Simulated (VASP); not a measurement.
# ZrBF (Cm) in VASP: relaxation of the atoms with PBEsol

Aim: the relaxation of the atoms of ZrBF with PBEsol.

Program: VASP 6.6.1. These are calculated values, not measurements. Logs are shortened: lines on timing, memory, paths and dates and some standing lists are left out, and cuts for length are marked.

### Step 1. Starting point

Symmetry: Cm, No. 8, monoclinic system. Conventional cell: a = 4.691 Å, b = 4.419 Å, c = 3.175 Å, α = 90.00°, β = 94.42°, γ = 90.00°. Around Zr (site symmetry m) lie 1 F at 0.96 Å. B (site symmetry m) has 4 F at 2.39 to 2.73 Å and 4 Zr at 2.51 to 2.65 Å as nearest neighbours. F (site symmetry m) has 1 Zr at 0.96 Å as nearest neighbours.

The cell was built by a generator and needn't be a form met in nature.

### Step 2. Relaxation of the atoms, PBEsol

The input, INCAR:

```
SYSTEM = ZrBF
ALGO = Fast ; EDIFF = 1E-7
EDIFFG = -0.005 ; ENCUT = 520
GGA = PS ; IBRION = 2
ISIF = 2 ; ISMEAR = 0
LASPH = .True. ; LCHARG = .False.
LREAL = .False. ; LWAVE = .False.
NELM = 80 ; NSW = 60
PREC = Accurate ; SIGMA = 0.05
```

The input, KPOINTS:

```
k-points
0
Gamma
  8 8 8
  0 0 0
```

The input, POSCAR:

```
ZrBF
1.0
    2.3455777900     -2.2092715300      0.0000000000
    2.3455777900      2.2092715300      0.0000000000
   -0.2446808200      0.0000000000      3.1654655600
Zr B F
1 1 1
Direct
    0.4170000000      0.4170000000      0.5440000300
    0.0000000000      0.0000000000      0.0000000000
    0.5740000000      0.5740000000      0.3650000100
```

Potentials or basis: VASP PAW PBE potentials, release 64 (Zr_sv, B, F).

The run is started by

```
cat potpaw_PBE.64/Zr_sv/POTCAR potpaw_PBE.64/B/POTCAR potpaw_PBE.64/F/POTCAR > POTCAR
mpirun -np 1 vasp_std > vasp.out
```

OUTCAR:

```text
SYSTEM = ZrBF
   EDIFF = 1E-7
   EDIFFG = -0.005
   ENCUT = 520
   GGA = PS
   IBRION = 2
   ISIF = 2
   ISMEAR = 0
   LASPH = .True.
   LREAL = .False.
   NELM = 80
   NSW = 60
   PREC = Accurate

 ion  position               nearest neighbor table
   1  0.417  0.417  0.544-   3 0.96   2 2.51   2 2.52   3 2.65   2 2.65   2 2.65   3 2.77   3 2.77
                             2 2.85   2 2.85   2 2.99
   2  0.000  0.000  0.000-   1 2.51   1 2.52   1 2.65   1 2.65   1 2.85   1 2.85   1 2.99
   3  0.574  0.574  0.365-   1 0.96   1 2.65   1 2.77   1 2.77

 -----------------------------------------------------------------------------
|                                                                             |
|           W    W    AA    RRRRR   N    N  II  N    N   GGGG   !!!           |
|           W    W   A  A   R    R  NN   N  II  NN   N  G    G  !!!           |
|           W    W  A    A  R    R  N N  N  II  N N  N  G       !!!           |
|           W WW W  AAAAAA  RRRRR   N  N N  II  N  N N  G  GGG   !            |
|           WW  WW  A    A  R   R   N   NN  II  N   NN  G    G                |
|           W    W  A    A  R    R  N    N  II  N    N   GGGG   !!!           |
|                                                                             |
|     The distance between some ions is very small. Please check the          |
|     nearest-neighbor list in the OUTCAR file.                               |
|     I HOPE YOU KNOW WHAT YOU ARE DOING!                                     |
|                                                                             |
 -----------------------------------------------------------------------------

  LATTYP: Found a base centered monoclinic cell.
 ALAT       =     4.6911555800
 B/A-ratio  =     0.9418879815
 C/A-ratio  =     0.6767859140
 COS(beta)  =    -0.0770670579

  Lattice vectors:

 A1 = (   2.3455777900,  -2.2092715300,   0.0000000000)
 A2 = (   2.3455777900,   2.2092715300,   0.0000000000)
 A3 = (  -0.2446808200,   0.0000000000,   3.1654655600)

Analysis of symmetry for initial positions (statically):
=====================================================================
 Subroutine PRICEL returns:
 Original cell was already a primitive cell.

 Routine SETGRP: Setting up the symmetry group for a
 base centered monoclinic supercell.

 Subroutine GETGRP returns: Found  2 space group operations
 (whereof  2 operations were pure point group operations)
 out of a pool of  4 trial point group operations.

The static configuration has the point symmetry C_1h.

Analysis of symmetry for dynamics (positions and initial velocities):
=====================================================================
 Subroutine PRICEL returns:
 Original cell was already a primitive cell.

 Routine SETGRP: Setting up the symmetry group for a
 base centered monoclinic supercell.

 Subroutine GETGRP returns: Found  2 space group operations
 (whereof  2 operations were pure point group operations)
 out of a pool of  4 trial point group operations.

The dynamic configuration has the point symmetry C_1h.

 Subroutine INISYM returns: Found  2 space group operations
 (whereof  2 operations are pure point group operations),
 and found     1 'primitive' translations

----------------------------------------------------------------------------------------

                                     Primitive cell

  volume of cell :      32.8070

  direct lattice vectors                    reciprocal lattice vectors
     2.345577790 -2.209271530  0.000000000     0.213167093 -0.226318944  0.016477165
     2.345577790  2.209271530  0.000000000     0.213167093  0.226318944  0.016477165
    -0.244680820  0.000000000  3.165465560     0.000000000  0.000000000  0.315909297

  length of vectors
     3.222206676  3.222206676  3.174908017     0.311338997  0.311338997  0.315909297

  position of ions in fractional coordinates (direct lattice)
     0.417000000  0.417000000  0.544000030
     0.000000000  0.000000000  0.000000000
     0.574000000  0.574000000  0.365000010

  ion indices of the primitive-cell ions
   primitive index   ion index
                 1           1
                 2           2
                 3           3

----------------------------------------------------------------------------------------

 KPOINTS: k-points

Automatic generation of k-mesh.
 Grid dimensions read from file:
 generate k-points for:    8    8    8

 Generating k-lattice:

  Cartesian coordinates                     Fractional coordinates (reciprocal lattice)
     0.026645887 -0.028289868  0.002059646     0.125000000  0.000000000 -0.000000000
     0.026645887  0.028289868  0.002059646     0.000000000  0.125000000 -0.000000000
     0.000000000  0.000000000  0.039488662     0.000000000  0.000000000  0.125000000

  Length of vectors
     0.038917375  0.038917375  0.039488662

  Shift w.r.t. Gamma in fractional coordinates (k-lattice)
     0.000000000  0.000000000  0.000000000

 Subroutine IBZKPT returns following result:
 ===========================================

 Found    150 irreducible k-points:

 Following reciprocal coordinates:
            Coordinates               Weight
  0.000000  0.000000  0.000000      1.000000
  0.125000  0.000000 -0.000000      4.000000
  0.250000  0.000000 -0.000000      4.000000
  0.375000  0.000000  0.000000      4.000000
  0.500000  0.000000 -0.000000      2.000000
  0.125000  0.125000 -0.000000      2.000000
[... 16 lines left out ...]
  0.125000  0.000000  0.125000      4.000000
  0.250000  0.000000  0.125000      4.000000
 [... further k-points ...]
   k-points           NKPTS =    150   k-points in BZ     NKDIM =    150   number of bands    NBANDS=     15
   number of dos      NEDOS =    301   number of ions     NIONS =      3
   total plane-waves  NPLWV =  13824
   dimension x,y,z NGX =    24 NGY =   24 NGZ =   24
   dimension x,y,z NGXF=    48 NGYF=   48 NGZF=   48
   ions per type =               1   1   1
   NGX,Y,Z   is equivalent  to a cutoff of  12.38, 12.38, 12.57 a.u.
   NGXF,Y,Z  is equivalent  to a cutoff of  24.77, 24.77, 25.13 a.u.
 SYSTEM =  ZrBF
   PREC   = accura    normal or accurate (medium, high low for compatibility)
   ISTART =      0    job   : 0-new  1-cont  2-samecut
   ICHARG =      2    charge: 1-file 2-atom 10-const
   ISPIN  =      1    spin polarized calculation?
   LNONCOLLINEAR =      F non collinear calculations
   LSORBIT =      F    spin-orbit coupling
   LASPH  =      T    aspherical Exc in radial PAW
   ENCUT  =  520.0 eV  38.22 Ry    6.18 a.u.   5.99  5.99  5.90*2*pi/ulx,y,z
   NELM   =     80;   NELMIN=  2; NELMDL= -5     # of ELM steps
   EDIFF  = 0.1E-06   stopping-criterion for ELM
   LREAL  =      F    real-space projection
   EDIFFG = -.5E-02   stopping-criterion for IOM
   NSW    =     60    number of steps for IOM
   IBRION =      2    ionic relax: 0-MD 1-quasi-New 2-CG
   NFREE  =      1    steps in history (QN), initial steepest desc. (CG)
   ISIF   =      2    stress and relaxation
   ISYM   =      2    0-nonsym 1-usesym 2-fastsym
   POTIM  = 0.5000    time-step for ionic-motion
   TEBEG  =    0.0;   TEEND  =   0.0 temperature during run
   PSTRESS=    0.0 pullay stress
   NELECT =      22.0000    total number of electrons
   NUPDOWN=      -1.0000    fix difference up-down
   EMIN   =  10.00;   EMAX   =-10.00  energy-range for DOS
   EFERMI =   0.00;   METHOD = LEGACY
   ISMEAR =     0;   SIGMA  =   0.05  broadening in eV -4-tet -1-fermi 0-gaus
   EFERMI_NEDOS =   21; number of points for ismear=-14 and -15
   IALGO  =     68    algorithm
   IMIX   =      4    mixing-type and parameters
     AMIX     =   0.40;   BMIX     =  1.00
     AMIX_MAG =   1.60;   BMIX_MAG =  1.00
  volume/ion in A,a.u.               =      10.94        73.80
  Fermi-wavevector in a.u.,A,eV,Ry     =   1.432936  2.707857 27.936930  2.053306
  Thomas-Fermi vector in A             =   2.552509
   LORBIT       =      0    0 simple, 1 ext, 2 COOP (PROOUT), +10 PAW based schemes
   GGA     = PS    functional components
   LHFCALC =     F    Hartree Fock is set to
   AEXX    =    0.0000 exact exchange contribution
   IVDW    =     0    specifies the selected vdW correction
   LEPSILON=     F    determine dielectric tensor
   LRPA    =     F    only Hartree local field effects (RPA)
 conjugate gradient relaxation of ions
 non-spin polarized calculation
 RMM-DIIS sequential band-by-band and
 Gauss-broadening in eV      SIGMA  =   0.05
  energy-cutoff  :      520.00
  volume of cell :       32.81
 maximum number of plane-waves:       904
   NGX = 11   NGY = 11   NGZ = 11

--------------------------------------- Ionic step        1  -------------------------------------------

 number of electron      22.0000018 magnetization

 Free energy of the ion-electron system (eV)
  ---------------------------------------------------
  ext. energy  EPLUGINS =         0.00000000
  ---------------------------------------------------
  free energy    TOTEN  =        57.63154804 eV

  energy without entropy =       57.63483297  energy(sigma->0) =       57.63319051

 E-fermi :  11.2397     XC(G=0): -11.9609

 val. band max:       11.2391103048   @ k =  -0.2500   0.5000   0.1250
 cond. band min:      11.2414582501   @ k =  -0.2500   0.5000   0.3750
 fundamental gap:      0.0023479453
 Fermi energy:        11.2397200625

 k-point     1 :       0.0000    0.0000    0.0000
  band No.  band energies     occupation
      1     -57.5589      2.00000
      2     -28.7688      2.00000
      3     -24.4009      2.00000
      4     -24.3943      2.00000
      5     -15.8961      2.00000
      6      -8.7395      2.00000
      7      -8.5313      2.00000
      8       5.2435      2.00000
      9       8.8033      2.00000
     10       9.2039      2.00000
     11      11.6346      0.00000
     12      11.8883      0.00000
     13      12.0971      0.00000
     14      15.2907      0.00000
[... 519 lines left out ...]
  FREE ENERGIE OF THE ION-ELECTRON SYSTEM (eV)
  ---------------------------------------------------
  free  energy   TOTEN  =        -8.5195089527 eV

  energy  without entropy=       -8.5168272459  energy(sigma->0) =       -8.51816810

[... ionic steps 4 to 43 ...]

--------------------------------------- Ionic step       44  -------------------------------------------

 number of electron      22.0000009 magnetization

------------------------ aborting loop because EDIFF is reached ----------------------------------------
[... 69 lines left out ...]
--------------------------------------- Ionic step       46  -------------------------------------------

 number of electron      22.0000009 magnetization

 Free energy of the ion-electron system (eV)
  ---------------------------------------------------
  ext. energy  EPLUGINS =         0.00000000
  ---------------------------------------------------
  free energy    TOTEN  =       -19.28517313 eV

  energy without entropy =      -19.28517313  energy(sigma->0) =      -19.28517313

 E-fermi :   9.5358     XC(G=0): -12.1827

 val. band max:        9.2122174527   @ k =   0.5000   0.5000  -0.0000
 cond. band min:       9.8248705274   @ k =   0.5000   0.5000   0.1250
 fundamental gap:      0.6126530746
 Fermi energy:         9.5357933158

 k-point     1 :       0.0000    0.0000    0.0000
  band No.  band energies     occupation
      1     -39.1540      2.00000
      2     -19.3605      2.00000
      3     -17.0784      2.00000
      4     -16.9511      2.00000
      5     -16.6737      2.00000
      6      -1.9175      2.00000
      7       0.2162      2.00000
      8       0.6407      2.00000
      9       3.1733      2.00000
     10       6.8088      2.00000
     11       7.9642      2.00000
     12      11.7451      0.00000
     13      12.5523      0.00000
     14      13.1527      0.00000
[... 445 lines left out ...]
  FREE ENERGIE OF THE ION-ELECTRON SYSTEM (eV)
  ---------------------------------------------------
  free  energy   TOTEN  =       -19.2851731325 eV

  energy  without entropy=      -19.2851731325  energy(sigma->0) =      -19.28517313

 reached required accuracy - stopping structural energy minimisation
```

Wall time 35 min (1 thread of Intel Xeon Platinum 8488C (Sapphire Rapids), shared host); peak memory 0.3 GiB.

Results:

| Quantity | Value |
| --- | --- |
| Free energy | -19.2852 eV |
| Energy gained by relaxing | 25638.9 meV/atom |
| Ionic steps | 46 |
| Pressure after relaxing | 34.6 GPa |
| Largest force after relaxing | 0.003 eV/Å |
| Band gap on the k mesh | 0.61 eV, indirect (least direct gap 0.65 eV) |

Forces on the atoms (eV/Å):
```
Zr  -0.002  0.000  0.003
B    0.000  0.000 -0.003
F    0.001  0.000  0.000
```

The path:
| step | energy change (eV) | largest force (eV/Å) | pressure (GPa) |
| --- | --- | --- | --- |
| 1 | 0.0000 | 296.7688 | 495.82 |
| 3 | -66.1511 | 31.3956 | 141.27 |
| 5 | -35.5458 | 161.1323 | 357.47 |
| 7 | -64.8461 | 47.0007 | 163.18 |
| 9 | -72.2419 | 11.2268 | 84.02 |
| 11 | -74.5339 | 5.9008 | 64.38 |
| 13 | -75.3919 | 1.5320 | 45.69 |
| 15 | -75.5228 | 1.3373 | 45.22 |
| 17 | -75.5238 | 1.8140 | 45.80 |
| 19 | -75.6472 | 2.0164 | 47.07 |
| 21 | -75.8065 | 2.2419 | 45.96 |
| 23 | -75.9923 | 7.7858 | 43.40 |
| 25 | -76.1139 | 4.3418 | 42.16 |
| 27 | -76.7265 | 1.3287 | 37.18 |
| 29 | -76.7356 | 1.4442 | 37.23 |
| 31 | -76.7743 | 0.8636 | 36.61 |
| 33 | -76.8177 | 0.7546 | 36.36 |
| 35 | -76.8547 | 1.3469 | 34.68 |
| 37 | -76.9000 | 0.6132 | 35.13 |
| 39 | -76.9146 | 0.2087 | 34.71 |
| 41 | -76.9165 | 0.0787 | 34.56 |
| 43 | -76.9167 | 0.0255 | 34.59 |
| 45 | -76.9167 | 0.0262 | 34.62 |
| 46 | -76.9167 | 0.0032 | 34.62 |

Final structure:
```xyz
3
Lattice="2.3456 -2.2093 0.0000 2.3456 2.2093 0.0000 -0.2447 0.0000 3.1655" Properties=species:S:1:pos:R:3 pbc="T T T"
Zr    1.3869    0.0000    1.1184
B     4.2585    0.0000    2.9511
F     3.2276    0.0000    1.9733
```

Levels at points of the mesh, in eV from the valence-band top:
| k point | band 9 | band 10 | band 11 | band 12 | band 13 | band 14 |
| --- | --- | --- | --- | --- | --- | --- |
| (0.00, 0.00, 0.00) | -6.04 | -2.40 | -1.25 | 2.53 | 3.34 | 3.94 |
| (0.50, 0.00, 0.00) | -3.42 | -2.16 | -0.32 | 0.89 | 3.37 | 3.98 |
| (0.50, 0.50, 0.00) | -3.63 | -1.88 | 0.00 | 0.65 | 3.08 | 4.40 |
| (0.00, 0.00, 0.50) | -3.08 | -0.94 | -0.45 | 0.84 | 2.51 | 3.70 |
| (0.50, 0.00, 0.50) | -4.17 | -1.72 | -0.23 | 1.61 | 3.45 | 4.74 |
| (0.50, 0.50, 0.50) | -3.36 | -1.58 | -0.39 | 4.37 | 5.57 | 5.58 |

Caveat: the pressure on the cell as given is tens of GPa; the PAW data sets were made with another functional, which shifts forces and pressure a little.
